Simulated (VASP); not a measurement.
Computed with PBEsol GGA, VASP's PBE PAW potentials (set 64) (plane waves; VASP). Each cell was relaxed at this level.

Without a dispersion term in the relaxation, distances and binding between the weakly bound layers, chains or molecules are unreliable, and so is what depends on them.

Q: Which of these has an unstable (imaginary) mode at Γ?
A) WO3, P4/nmm (129)
B) ZrSe2, P-3m1 (164)
C) MgF2, P4_2/mnm (136)
D) BeI2, Ibam (72)

A: A, WO3, P4/nmm (129). Its optical Γ-point modes are 149i (×2), 47i, 130, 245 (×2), 245 (×2), 247, 306 (×2), 317, 361 (×2), 446, 492, 599 (×2), 770, 776, 1034 cm⁻¹.
